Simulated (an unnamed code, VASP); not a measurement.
# Cross-check of Ba3V between VASP and the unnamed code, part 2 of 2

Wanted: the spread between two codes on one cell, functional and k mesh. The two relaxations start from unlike cells of this crystal (the structure described is the unnamed code's start), so only their ends are compared.

VASP 6.6.1 and the unnamed code.

So far: The starting structure; the unnamed code: relaxation of cell and atoms, PBEsol.

## (3) VASP: relaxation of cell and atoms, PBEsol

Level of this step: PBEsol, spin-polarised from a ferromagnetic start; plane waves and PAW (Ba_sv, V_sv) (VASP).

Its own start cell and the same functional, mesh and smearing now go to VASP, with its own data sets.

Lines of VASP's logs that name or quote its potential files are left out.

Contents of INCAR:

```
SYSTEM = Ba3V
PREC = Accurate
ENCUT = 500
EDIFF = 1E-07
NELM = 200
ISMEAR = -1
SIGMA = 0.05
LREAL = .FALSE.
ALGO = Normal
GGA = PS
NBANDS = 31
ISPIN = 2
MAGMOM = 0.05 0.05 -0.13 3.24
LASPH = .TRUE.
LMAXMIX = 4
LORBIT = 11
LWAVE = .FALSE.
LCHARG = .FALSE.
ISIF = 3
IBRION = 2
NSW = 80
EDIFFG = -0.005
GGA_COMPAT = .FALSE.
NELMIN = 4
KPAR = 2
```

Contents of POSCAR:

```
Ba3V
1.0
    4.1738733345      0.0000000000      0.0000000000
   -2.0869366673      3.6146804617      0.0000000000
    0.0000000000      0.0000000000     12.0747196567
Ba V
3 1
Direct
    0.6666666172      0.3333332345      0.3014966968
    0.6666666172      0.3333332345      0.6985033032
    0.0000000000      0.0000000000      0.0000000000
    0.0000000000      0.0000000000      0.5000000000
```

Contents of KPOINTS:

```
Automatic mesh
0
Gamma
8 8 2
0 0 0
```

PAW data sets: Ba_sv and V_sv (PBE family, release 64).

Run with:

```
$ mpirun -np 2 vasp_std
```

Numbers of over 12 decimals in the logs are rounded to 6 here.

Log:

```text
[banner, memory and clock lines left out]
running    2 mpi-ranks, on    1 nodes
 distrk:  each k-point on    1 cores,    2 groups
 distr:  one band on    1 cores,    1 groups

 POSCAR found type information on POSCAR BaV
 POSCAR found :  2 types and       4 ions
|                                                                             |
|               ----> ADVICE to this user running VASP <----                  |
|                                                                             |
|     You enforced a specific xc type in the INCAR file but a different       |
|     [... a line on the potential file left out ...]
|     I HOPE YOU KNOW WHAT YOU ARE DOING!                                     |
|                                                                             |

 LDA part: xc-table for (Slater+PW92), standard interpolation
 POSCAR, INCAR and KPOINTS ok, starting setup
 FFT: planning ... GRIDC
 FFT: planning ... GRID_SOFT
 FFT: planning ... GRID
 WAVECAR not read
 entering main loop
       N       E                     dE             d eps       ncg     rms          rms(c)
DAV:   1     0.357334599231E+03    0.35733E+03   -0.20038E+04  2776   0.117E+03
DAV:   2     0.138356301317E+02   -0.34350E+03   -0.33356E+03  3189   0.285E+02
DAV:   3    -0.129937901057E+02   -0.26829E+02   -0.25871E+02  3677   0.746E+01
DAV:   4    -0.142923158354E+02   -0.12985E+01   -0.12882E+01  3781   0.129E+01
DAV:   5    -0.143233262994E+02   -0.31010E-01   -0.30977E-01  3256   0.211E+00    0.181E+01
DAV:   6    -0.322775631148E+02   -0.17954E+02   -0.11779E+02  3129   0.287E+01    0.445E+01
DAV:   7    -0.126410434383E+02    0.19637E+02   -0.13965E+02  3331   0.301E+01    0.111E+01
DAV:   8    -0.127602323867E+02   -0.11919E+00   -0.36483E+00  3034   0.523E+00    0.599E+00
DAV:   9    -0.129423255304E+02   -0.18209E+00   -0.44590E-01  3301   0.198E+00    0.500E+00
DAV:  10    -0.131854177484E+02   -0.24309E+00   -0.93976E-01  3196   0.225E+00    0.243E+00
DAV:  11    -0.131926447850E+02   -0.72270E-02   -0.13693E-01  3203   0.119E+00    0.103E+00
DAV:  12    -0.132195870303E+02   -0.26942E-01   -0.74535E-02  3132   0.919E-01    0.119E+00
DAV:  13    -0.132268075391E+02   -0.72205E-02   -0.26069E-02  3255   0.516E-01    0.573E-01
DAV:  14    -0.132310186494E+02   -0.42111E-02   -0.28917E-03  3624   0.201E-01    0.599E-01
[...]
DAV:  19    -0.132397161841E+02   -0.40743E-04   -0.13760E-04  3534   0.263E-02    0.339E-02
DAV:  20    -0.132397325457E+02   -0.16362E-04   -0.10130E-04  3176   0.248E-02    0.146E-02
DAV:  21    -0.132397368597E+02   -0.43140E-05   -0.65482E-06  3375   0.873E-03    0.100E-02
DAV:  22    -0.132397397973E+02   -0.29376E-05   -0.17258E-06  3096   0.454E-03    0.522E-03
DAV:  23    -0.132397418483E+02   -0.20511E-05   -0.19163E-06  2965   0.339E-03    0.296E-03
DAV:  24    -0.132397430550E+02   -0.12066E-05   -0.28759E-06  3024   0.336E-03    0.159E-03
DAV:  25    -0.132397432384E+02   -0.18348E-06   -0.56416E-07  2552   0.182E-03    0.948E-04
DAV:  26    -0.132397432330E+02    0.54279E-08   -0.41350E-08  1663   0.724E-04
   1 F= -.13239743E+02 E0= -.13212183E+02  d E =-.132397E+02  mag=     3.5627
 curvature:   0.00 expect dE= 0.000E+00 dE for cont linesearch  0.000E+00
 trial: gam= 0.00000 g(F)=  0.120E-05 g(S)=  0.294E-04 ort = 0.000E+00 (trialstep = 0.100E+01)
 search vector abs. value=  0.306E-04
 bond charge predicted
       N       E                     dE             d eps       ncg     rms          rms(c)
DAV:   1    -0.132407399527E+02   -0.99671E-03   -0.11689E-02  2983   0.732E-01    0.415E-01
DAV:   2    -0.132517191432E+02   -0.10979E-01   -0.65520E-02  3327   0.832E-01    0.177E+00
DAV:   3    -0.132397744047E+02    0.11945E-01   -0.41555E-02  3307   0.611E-01    0.915E-02
DAV:   4    -0.132397786138E+02   -0.42091E-05   -0.65203E-04  3275   0.897E-02    0.281E-02
DAV:   5    -0.132397773467E+02    0.12671E-05   -0.79928E-05  3693   0.315E-02    0.388E-02
DAV:   6    -0.132397700519E+02    0.72948E-05   -0.25775E-05  3229   0.206E-02    0.647E-03
DAV:   7    -0.132397694898E+02    0.56206E-06   -0.11622E-06  3094   0.451E-03    0.341E-03
DAV:   8    -0.132397689255E+02    0.56438E-06   -0.56031E-07  2653   0.300E-03    0.363E-03
DAV:   9    -0.132397686912E+02    0.23421E-06   -0.19933E-07  2168   0.192E-03    0.731E-04
DAV:  10    -0.132397685723E+02    0.11898E-06   -0.28809E-08  1513   0.859E-04    0.271E-04
DAV:  11    -0.132397685741E+02   -0.18781E-08   -0.77020E-09  1513   0.420E-04
   2 F= -.13239769E+02 E0= -.13212209E+02  d E =-.253411E-04  mag=     3.5669
 trial-energy change:   -0.000025  1 .order   -0.000025   -0.000031   -0.000019
 step:   1.9396(harm=  2.5640)  dis= 0.00033  next Energy=   -13.239778 (dE=-0.347E-04)
 bond charge predicted
       N       E                     dE             d eps       ncg     rms          rms(c)
DAV:   1    -0.132406387465E+02   -0.87017E-03   -0.10310E-02  2977   0.687E-01    0.390E-01
DAV:   2    -0.132503363805E+02   -0.96976E-02   -0.57329E-02  3327   0.782E-01    0.166E+00
DAV:   3    -0.132397872166E+02    0.10549E-01   -0.36089E-02  3300   0.575E-01    0.868E-02
DAV:   4    -0.132397902562E+02   -0.30396E-05   -0.57669E-04  3283   0.844E-02    0.266E-02
DAV:   5    -0.132397890742E+02    0.11820E-05   -0.69072E-05  3686   0.294E-02    0.366E-02
DAV:   6    -0.132397825379E+02    0.65363E-05   -0.22785E-05  3229   0.194E-02    0.606E-03
DAV:   7    -0.132397819754E+02    0.56256E-06   -0.10303E-06  2983   0.422E-03    0.325E-03
DAV:   8    -0.132397814276E+02    0.54774E-06   -0.50731E-07  2615   0.288E-03    0.339E-03
DAV:   9    -0.132397812130E+02    0.21463E-06   -0.17656E-07  2175   0.181E-03    0.706E-04
DAV:  10    -0.132397811002E+02    0.11277E-06   -0.26208E-08  1478   0.823E-04    0.257E-04
DAV:  11    -0.132397810998E+02    0.41018E-09   -0.68720E-09  1436   0.393E-04
   3 F= -.13239781E+02 E0= -.13212222E+02  d E =-.378668E-04  mag=     3.5710
 curvature:  -1.08 expect dE=-0.293E-05 dE for cont linesearch -0.172E-05
 trial: gam=-0.13990 g(F)=  0.317E-07 g(S)=  0.268E-05 ort = 0.700E-05 (trialstep = 0.119E+01)
 search vector abs. value=  0.136E-05
 reached required accuracy - stopping structural energy minimisation
```

Parts of OUTCAR (step 3):

```text
ion  position               nearest neighbor table
   1  0.667  0.333  0.301-   4 3.40   4 3.40   4 3.40   3 4.37   3 4.37   3 4.37
   2  0.667  0.333  0.699-   4 3.40   4 3.40   4 3.40   3 4.37   3 4.37   3 4.37
   3  0.000  0.000  0.000-   1 4.37   2 4.37   1 4.37   2 4.37   1 4.37   2 4.37
   4  0.000  0.000  0.500-   1 3.40   2 3.40   1 3.40   2 3.40   1 3.40   2 3.40

  LATTYP: Found a hexagonal cell.
 ALAT       =     4.1738733345
 C/A-ratio  =     2.8929291066

 Subroutine GETGRP returns: Found 12 space group operations
 (whereof 12 operations were pure point group operations)

The static configuration has the point symmetry D_3h.

 Found     20 irreducible k-points:

   k-points           NKPTS =     20   k-points in BZ     NKDIM =     20   number of bands    NBANDS=     31

   dimension x,y,z NGX =    30 NGY =   30 NGZ =   90
   dimension x,y,z NGXF=    60 NGYF=   60 NGZF=  180

   ENCUT  =  500.0 eV  36.75 Ry    6.06 a.u.   7.61  7.61 22.01*2*pi/ulx,y,z

   NELECT =      43.0000    total number of electrons

 k-points in reciprocal lattice and weights: Automatic mesh
   0.00000000  0.00000000  0.00000000       0.008
   0.12500000  0.00000000  0.00000000       0.047
   0.25000000  0.00000000  0.00000000       0.047
   0.37500000  0.00000000  0.00000000       0.047
   0.50000000  0.00000000  0.00000000       0.023
   0.12500000  0.12500000  0.00000000       0.047
   0.25000000  0.12500000  0.00000000       0.094
   0.37500000  0.12500000  0.00000000       0.094
   0.25000000  0.25000000  0.00000000       0.047
[...]
0.25000000  0.25000000  0.50000000       0.047
   0.37500000  0.25000000  0.50000000       0.047

 average (electrostatic) potential at core
       1 -37.8196       2 -37.8196       3 -38.2763       4 -76.9479

 E-fermi :   2.4069

 spin component 1
 k-point     1 :       0.0000    0.0000    0.0000
  band No.  band energies     occupation
    ...
     20       1.0020      1.00000
     21       1.7599      1.00000
     22       1.7599      1.00000
     23       1.8491      0.99999
     24       1.8491      0.99999
     25       2.9128      0.00004
     26       3.5995      0.00000
     27       4.0584      0.00000
     28       4.3399      0.00000
     29       4.3399      0.00000
    ...

 k-point     2 :       0.1250    0.0000    0.0000
  band No.  band energies     occupation
    ...
     20       1.1420      1.00000
     21       1.7732      1.00000
     22       1.7830      1.00000
     23       1.7983      0.99999
     24       1.9209      0.99994
     25       2.8757      0.00008
     26       3.4054      0.00000
     27       3.8732      0.00000
     28       4.2663      0.00000
     29       4.4557      0.00000
    ...

 k-point     3 :       0.2500    0.0000    0.0000
  band No.  band energies     occupation
    ...
     20       1.3082      1.00000
     21       1.7873      1.00000
     22       1.8152      0.99999
     23       2.0419      0.99933
     24       2.1116      0.99728
     25       2.8302      0.00021
     26       2.9407      0.00002
     27       3.6581      0.00000
     28       3.8308      0.00000
     29       4.2049      0.00000
    ...

 k-point     4 :       0.3750    0.0000    0.0000
  band No.  band energies     occupation
    ...
     20       1.3095      1.00000
     21       1.7816      1.00000
     22       2.0307      0.99946
     23       2.0538      0.99914
     24       2.3399      0.79240
     25       2.7308      0.00154
     26       2.7844      0.00053
     27       3.4738      0.00000
     28       3.8756      0.00000
     29       4.1439      0.00000
    ...

 k-point     5 :       0.5000    0.0000    0.0000
  band No.  band energies     occupation
    ...
     19       1.2807      1.00000
     20       1.4273      1.00000
     21       1.7748      1.00000
     22       1.8878      0.99997
     23       2.1301      0.99608
     24       2.4524      0.28726
     25       2.7273      0.00165
     26       2.7790      0.00059
     27       3.2841      0.00000
     28       3.7439      0.00000
    ...

 k-point     6 :       0.1250    0.1250    0.0000
  band No.  band energies     occupation
    ...
     20       1.3046      1.00000
     21       1.7367      1.00000
     22       1.7721      1.00000
     23       1.9729      0.99983
     24       2.0630      0.99897
     25       2.8819      0.00007
     26       3.0992      0.00000
     27       3.5815      0.00000
     28       3.9146      0.00000
     29       4.1874      0.00000
    ...

  Total        0.0097154      0.0097154     -0.0058124     -0.0000000      0.0000000      0.0000000
  in kB        0.0852822      0.0852822     -0.0510219     -0.0000000      0.0000000      0.0000000
  external PRESSURE =       0.0398475 kB  Pullay stress =       0.0000000 kB

  energy-cutoff  :      500.00
  volume of cell :      182.52
      direct lattice vectors                 reciprocal lattice vectors
     4.177133184 -0.000000000  0.000000000     0.239398639  0.138216864 -0.000000000
    -2.088566592  3.617503574 -0.000000000     0.000000000  0.276433728 -0.000000000
     0.000000000  0.000000000 12.078821549    -0.000000000 -0.000000000  0.082789533

 POSITION                                       TOTAL-FORCE (eV/Angst)
 -----------------------------------------------------------------------------------
      2.08857      1.20583      3.64139         0.000000      0.000000     -0.000573
      2.08857      1.20583      8.43743         0.000000      0.000000      0.000573
      0.00000      0.00000     12.07882        -0.000000     -0.000000     -0.000000
      0.00000      0.00000      6.03941        -0.000000     -0.000000      0.000000
 -----------------------------------------------------------------------------------
    total drift:                                0.000000      0.000407      0.000000

  FREE ENERGIE OF THE ION-ELECTRON SYSTEM (eV)
  ---------------------------------------------------
  free  energy   TOTEN  =       -13.2397810998 eV

  energy  without entropy=      -13.1846623594  energy(sigma->0) =      -13.21222173

 reached required accuracy - stopping structural energy minimisation

 total charge
# of ion       s       p       d       tot
------------------------------------------
    1        2.065   5.516   0.398   7.979
    2        2.065   5.516   0.398   7.979
    3        2.075   5.520   0.340   7.935
    4        2.272   6.019   3.069  11.359
--------------------------------------------------
tot          8.476  22.571   4.205  35.252

 magnetization (x)
# of ion       s       p       d       tot
------------------------------------------
    1       -0.001   0.010   0.046   0.056
    2       -0.001   0.010   0.046   0.056
    3       -0.003  -0.005  -0.065  -0.072
    4        0.050   0.029   2.867   2.946
--------------------------------------------------
tot          0.046   0.044   2.894   2.985

[... 6 further parts left out ...]
```

The cell holds one magnetic atom, so no antiferromagnetic order fits into it. The k-mesh is coarse for a metal. Harder data sets than Ba_sv exist (the GW ones), and pressures, volumes and forces can shift noticeably with them. The run keeps the 12 symmetry operations of its start, so it cannot find a distortion of lower symmetry.

## (4) Side by side

Known differences besides the potentials themselves: VASP starts from the moments at which the unnamed code ended; the cutoff is 420 eV in the unnamed code and 500 eV in VASP; the unnamed code makes its cores anew for this functional, VASP keeps those of its PBE data sets; the unnamed code adds a Pulay correction to the stress that steers its cell, VASP none; site moments are counted in spheres of each program's own size. Total energies have different zeros and are not compared.

Both answers:

```csv
quantity,unnamed code,VASP,difference
volume (Å³),179.00,182.52,-1.93 %
"edge a after relaxation, in the typed setting (Å)",4.149,4.177,-0.67 %
"edge c after relaxation, in the typed setting (Å)",12.006,12.079,-0.60 %
total moment (μB),3.46,3.57,-0.11
moment on V4 (μB),3.23,2.95,+0.29
moment on Ba3 (μB),-0.13,-0.07,-0.06
moment on Ba2 (μB),0.05,0.06,0.00
moment on Ba1 (μB),0.05,0.06,0.00
```

## (5) Results

| Item | Value |
| --- | --- |
| difference in volume (relaxation of cell and atoms, PBEsol) | -1.9 % |

The difference in volume is -1.9 % (relaxation of cell and atoms, PBEsol), beyond the 1.2 % picked in this series as the mark of a large difference, as far as the stopping tolerances let one tell. What causes the difference of the relaxation of cell and atoms, PBEsol pair stays open here. Such differences can come from data sets, numerical settings and the points named under the comparisons, not from the functional's error against experiment.

[Lines on the potential files, build, host, timing and source positions are cut from VASP's logs without a mark.]

[Logs are printed without paths, hosts, clocks, repeated set-up lines and the standing remarks that a program may print on its own settings, such as how far it seeks lower states.]

[Hosts, paths, dates, database ids (printed as entryN), source tags and the programs' standing remarks are cut or masked in the printed files.]

[VASP runs that did not converge can be left out without a line of their own.]
